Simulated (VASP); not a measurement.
Calculation: RPBE GGA, VASP's PBE PAW potentials (set 64) (plane waves; VASP).

Input for VASP

### KPOINTS
```
k-points along high-symmetry lines
10
Line-mode
Reciprocal
  0.000000   0.000000   0.000000 ! GAMMA
 -0.000000   0.500000   0.000000 ! M

 -0.000000   0.500000   0.000000 ! M
 -0.333333   0.666667   0.000000 ! K

 -0.333333   0.666667   0.000000 ! K
  0.000000   0.000000   0.000000 ! GAMMA

  0.000000   0.000000   0.000000 ! GAMMA
  0.000000   0.000000   0.500000 ! A

  0.000000   0.000000   0.500000 ! A
 -0.000000   0.500000   0.500000 ! L

 -0.000000   0.500000   0.500000 ! L
 -0.333333   0.666667   0.500000 ! H

 -0.333333   0.666667   0.500000 ! H
  0.000000   0.000000   0.500000 ! A

 -0.000000   0.500000   0.500000 ! L
 -0.000000   0.500000   0.000000 ! M

 -0.333333   0.666667   0.500000 ! H
 -0.333333   0.666667   0.000000 ! K
```

INCAR:
```
# general
SYSTEM  = Zn
PREC    = Accurate
ENCUT   = 520
LREAL   = .FALSE.
LASPH   = .TRUE.
ICHARG  = 11

# electronic loop
EDIFF   = 1E-7
NELM    = 100
ALGO    = Normal
LMAXMIX = 4

# smearing
ISMEAR  = 0
SIGMA   = 0.05

# functional
GGA     = RP

# output
LWAVE   = .FALSE.
LCHARG  = .FALSE.
LORBIT  = 11
```

POSCAR:
```
Zn
1.0
  1.3581199326  -2.3523331790   0.0000000000
  1.3581199326   2.3523331790   0.0000000000
  0.0000000000   0.0000000000   4.9411086517
Zn
2
Cartesian
  1.3581199326   0.7841126279   1.2352771629
  1.3581199326  -0.7841126279   3.7058314888
```

POTCAR, in this order: Zn (PBE.64 set). Program: vasp_std. Read from the step before: CHGCAR.

The run wrote:

### OSZICAR
```
       N       E                     dE             d eps       ncg     rms          rms(c)
DAV:   1     0.974441995351E+02    0.97444E+02   -0.12965E+04  2896   0.235E+03
DAV:   2     0.235894036094E+01   -0.95085E+02   -0.93117E+02  2944   0.300E+02
DAV:   3    -0.431439758791E+00   -0.27904E+01   -0.27823E+01  3560   0.617E+01
DAV:   4    -0.439613408436E+00   -0.81736E-02   -0.81727E-02  3496   0.346E+00
DAV:   5    -0.439626452151E+00   -0.13044E-04   -0.13044E-04  3432   0.112E-01
DAV:   6    -0.439626492351E+00   -0.40201E-07   -0.40242E-07  3496   0.578E-03
   1 F= -.43962649E+00 E0= -.43757833E+00  d E =-.409632E-02
```

File OUTCAR:
```
 val. band max:        3.0165695610   @ k =  -0.0370   0.5185   0.5000

 cond. band min:       3.0616384741   @ k =  -0.3333   0.6667   0.0000



 k-point     1 :       0.0000    0.0000    0.0000
  band No.  band energies     occupation
      1      -7.0941      2.00000
      2      -5.3912      2.00000
      3      -4.7637      2.00000
      4      -4.5672      2.00000
      5      -4.5672      2.00000
      6      -4.5164      2.00000
      7      -4.5164      2.00000
      8      -4.2477      2.00000
      9      -4.2477      2.00000
     10      -4.0348      2.00000
     11      -4.0348      2.00000
     12      -0.3761      2.00000
     13       0.1981      2.00000
     14      16.9980      0.00000
     15      19.6060      0.00000
     16      19.6063      0.00000

 k-point     2 :       0.0000    0.0556    0.0000
  band No.  band energies     occupation
      1      -7.0062      2.00000
      2      -5.3561      2.00000
      3      -4.7562      2.00000
      4      -4.5744      2.00000
      5      -4.5477      2.00000
      6      -4.5250      2.00000
      7      -4.4980      2.00000
      8      -4.2643      2.00000
      9      -4.2557      2.00000
     10      -4.0797      2.00000
     11      -4.0334      2.00000
     12      -0.2402      2.00000
     13       0.2471      2.00000
     14      17.0892      0.00000
     15      17.9753      0.00000
     16      18.7590      0.00000

 k-point     3 :       0.0000    0.1111    0.0000
  band No.  band energies     occupation
      1      -6.7459      2.00000
      2      -5.2608      2.00000
      3      -4.7405      2.00000
      4      -4.5894      2.00000
      5      -4.5417      2.00000
      6      -4.4911      2.00000
      7      -4.4446      2.00000
      8      -4.3237      2.00000
      9      -4.2778      2.00000
     10      -4.1826      2.00000
     11      -4.0304      2.00000
     12       0.1460      2.00000
     13       0.4000      2.00000
     14      15.4501      0.00000
...
```

The density is held fixed in this step, so its total energy and stress have no physical meaning.

The crystal is Zn in the hcp structure. It was relaxed first. It is a metal: the band maximum and minimum printed above are only the sampled levels nearest the Fermi level, and the space between them is no band gap.
